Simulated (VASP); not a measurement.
Computed with PBEsol GGA, VASP's PBE PAW potentials (set 64) (plane waves; VASP).

VASP input:

**INCAR**
```
# general
SYSTEM  = NiH
PREC    = Accurate
ENCUT   = 400
LREAL   = .FALSE.
LASPH   = .TRUE.   # aspherical one-centre terms
ICHARG  = 11   # fixed density

# electronic loop
EDIFF   = 1E-7
NELM    = 100   # most electronic steps
ALGO    = Normal   # blocked Davidson
LMAXMIX = 4   # l cut-off of mixed one-centre charges

# smearing
ISMEAR  = 0   # Gaussian
SIGMA   = 0.05

# functional
GGA     = PS   # PBEsol

# output
LWAVE   = .FALSE.
LCHARG  = .FALSE.
LORBIT  = 11
```

File KPOINTS:
```
k-points along high-symmetry lines
15
Line-mode
Reciprocal
  0.000000   0.000000   0.000000 ! GAMMA
  0.500000   0.000000   0.500000 ! X

  0.500000   0.000000   0.500000 ! X
  0.625000   0.250000   0.625000 ! U

  0.375000   0.375000   0.750000 ! K
  0.000000   0.000000   0.000000 ! GAMMA

  0.000000   0.000000   0.000000 ! GAMMA
  0.500000   0.500000   0.500000 ! L

  0.500000   0.500000   0.500000 ! L
  0.500000   0.250000   0.750000 ! W

  0.500000   0.250000   0.750000 ! W
  0.500000   0.000000   0.500000 ! X
```

**POSCAR**
```
NiH
1.8326280
  0.0000000000   1.0000001278   1.0000001278
  1.0000001278   0.0000000000   1.0000001278
  1.0000001278   1.0000001278   0.0000000000
Ni H
1 1
Cartesian
  0.0000000000   0.0000000000   0.0000000000
  1.0000001278   1.0000001278   1.0000001278
```

POTCAR, in this order: Ni H (PBE.64 set). Program: vasp_std. Read from the step before: CHGCAR.

The run wrote:

OUTCAR:
```
 ion  position               nearest neighbor table
   1  0.000  0.000  0.000-   2 1.83   2 1.83   2 1.83   2 1.83   2 1.83   2 1.83
   2  0.500  0.500  0.500-   1 1.83   1 1.83   1 1.83   1 1.83   1 1.83   1 1.83
  LATTYP: Found a face centered cubic cell.
 ALAT       =     3.6652564686
 Subroutine PRICEL returns:
 Original cell was already a primitive cell.
 Subroutine GETGRP returns: Found 48 space group operations
The static configuration has the point symmetry O_h .
The dynamic configuration has the point symmetry O_h .
 Subroutine INISYM returns: Found 48 space group operations
   k-points           NKPTS =     90   k-points in BZ     NKDIM =     90   number of bands    NBANDS=      9
   number of dos      NEDOS =    301   number of ions     NIONS =      2
   total plane-waves  NPLWV =   5832
   dimension x,y,z NGX =    18 NGY =   18 NGZ =   18
   dimension x,y,z NGXF=    36 NGYF=   36 NGZF=   36
   ions per type =               1   1
   PREC   = accura    normal or accurate (medium, high low for compatibility)
   ISTART =      0    job   : 0-new  1-cont  2-samecut
   ICHARG =     11    charge: 1-file 2-atom 10-const
   ISPIN  =      1    spin polarized calculation?
   LNONCOLLINEAR =      F non collinear calculations
   LSORBIT =      F    spin-orbit coupling
   INIWAV =      1    electr: 0-lowe 1-rand  2-diag
   ENCUT  =  400.0 eV  29.40 Ry    5.42 a.u.   4.23  4.23  4.23*2*pi/ulx,y,z
   NELM   =    100;   NELMIN=  2; NELMDL= -5     # of ELM steps
   EDIFF  = 0.1E-06   stopping-criterion for ELM
   LREAL  =      F    real-space projection
   NLSPLINE    = F    spline interpolate recip. space projectors
   LMAXMIX     =    4 max onsite mixed and CHGCAR
   VOSKOWN=      0    Vosko Wilk Nusair interpolation
   EDIFFG = 0.1E-05   stopping-criterion for IOM
   NSW    =      0    number of steps for IOM
   NBLOCK =      1;   KBLOCK =      1    inner block; outer block
   IBRION =     -1    ionic relax: 0-MD 1-quasi-New 2-CG
   NFREE  =      0    steps in history (QN), initial steepest desc. (CG)
   ISIF   =      2    stress and relaxation
   ISYM   =      2    0-nonsym 1-usesym 2-fastsym
   TEIN   =    0.0    initial temperature
   TEBEG  =    0.0;   TEEND  =   0.0 temperature during run
   SMASS  =  -3.00    Nose mass-parameter (am)
   PSTRESS=    0.0 pullay stress
   NELECT =      11.0000    total number of electrons
   EFERMI =   0.00;   METHOD = LEGACY
   ISMEAR =     0;   SIGMA  =   0.05  broadening in eV -4-tet -1-fermi 0-gaus
   IALGO  =     38    algorithm
   LDIAG  =      T    sub-space diagonalisation (order eigenvalues)
   IMIX   =      4    mixing-type and parameters
     AMIX     =   0.40;   BMIX     =  1.00
     AMIX_MAG =   1.60;   BMIX_MAG =  1.00
     AMIN     =   0.10
   GGA     = PS    functional components
   VOSKOWN =     0    Vosko Wilk Nusair interpolation
   LHFCALC =     F    Hartree Fock is set to
   LHFONE  =     F    Hartree Fock one center treatment
   AEXX    =    0.0000 exact exchange contribution
   IVDW    =     0    specifies the selected vdW correction
   LEPSILON=     F    determine dielectric tensor
   LRPA    =     F    only Hartree local field effects (RPA)
  energy-cutoff  :      400.00
  volume of cell :       12.31
      direct lattice vectors                 reciprocal lattice vectors
     0.000000000  1.832628234  1.832628234    -0.272832204  0.272832204  0.272832204
     1.832628234  0.000000000  1.832628234     0.272832204 -0.272832204  0.272832204
     1.832628234  1.832628234  0.000000000     0.272832204  0.272832204 -0.272832204
 k-point     1 :   0.0000 0.0000 0.0000  plane waves:     229
 k-point     2 :   0.0357 0.0000 0.0357  plane waves:     242
 k-point     3 :   0.0714 0.0000 0.0714  plane waves:     226
 k-point     4 :   0.1071 0.0000 0.1071  plane waves:     226
 k-point     5 :   0.1429 0.0000 0.1429  plane waves:     226
 k-point     6 :   0.1786 0.0000 0.1786  plane waves:     218
 k-point     7 :   0.2143 0.0000 0.2143  plane waves:     222
 k-point     8 :   0.2500 0.0000 0.2500  plane waves:     218
 k-point     9 :   0.2857 0.0000 0.2857  plane waves:     218
 k-point    10 :   0.3214 0.0000 0.3214  plane waves:     218
...
```

File OSZICAR:
```
       N       E                     dE             d eps       ncg     rms          rms(c)
DAV:   1     0.209430180129E+02    0.20943E+02   -0.45377E+03  1692   0.128E+03
DAV:   2    -0.909902662586E+01   -0.30042E+02   -0.27905E+02  1673   0.168E+02
DAV:   3    -0.943445985401E+01   -0.33543E+00   -0.33523E+00  1825   0.236E+01
DAV:   4    -0.943781198647E+01   -0.33521E-02   -0.33519E-02  1883   0.201E+00
DAV:   5    -0.943790059097E+01   -0.88605E-04   -0.88604E-04  1982   0.261E-01
DAV:   6    -0.943790328404E+01   -0.26931E-05   -0.26940E-05  1916   0.373E-02
DAV:   7    -0.943790335334E+01   -0.69294E-07   -0.69684E-07  1708   0.509E-03
   1 F= -.94379034E+01 E0= -.94379029E+01  d E =-.946448E-06
```

### OUTCAR
```
 val. band max:        9.5677067240   @ k =   0.5000   0.4107   0.5893

 cond. band min:       9.8280342535   @ k =   0.5000   0.3929   0.6071



 k-point     1 :       0.0000    0.0000    0.0000
  band No.  band energies     occupation
      1      -3.0786      2.00000
      2       7.4350      2.00000
      3       7.4350      2.00000
      4       7.4350      2.00000
      5       8.3054      2.00000
      6       8.3054      2.00000
      7      24.7969      0.00000
      8      30.8599      0.00000
      9      30.9889      0.00000

 k-point     2 :       0.0357    0.0000    0.0357
  band No.  band energies     occupation
      1      -3.0224      2.00000
      2       7.4115      2.00000
      3       7.4505      2.00000
      4       7.4505      2.00000
      5       8.2795      2.00000
      6       8.3134      2.00000
      7      24.4744      0.00000
      8      30.6789      0.00000
      9      30.6800      0.00000

 k-point     3 :       0.0714    0.0000    0.0714
  band No.  band energies     occupation
      1      -2.8514      2.00000
      2       7.3437      2.00000
      3       7.4989      2.00000
      4       7.4989      2.00000
      5       8.2034      2.00000
      6       8.3374      2.00000
      7      23.7240      0.00000
      8      29.9081      0.00000
      9      29.9265      0.00000

 k-point     4 :       0.1071    0.0000    0.1071
  band No.  band energies     occupation
      1      -2.5728      2.00000
      2       7.2354      2.00000
      3       7.5783      2.00000
      4       7.5783      2.00000
      5       8.0808      2.00000
      6       8.3757      2.00000
      7      22.8233      0.00000
      8      28.9106      0.00000
      9      28.9107      0.00000

 k-point     5 :       0.1429    0.0000    0.1429
  band No.  band energies     occupation
      1      -2.1934      2.00000
      2       7.0932      2.00000
      3       7.6885      2.00000
      4       7.6885      2.00000
...
```

The density is held fixed in this step, so its total energy and stress have no physical meaning.

The structure comes from a computed database's NiH entry (Fm-3m); how it stands against other phases isn't given here. It was relaxed first. The run is not spin-polarised, so no magnetic state was tried. The electron count is odd and the run is not spin-polarised, which forces a metal.
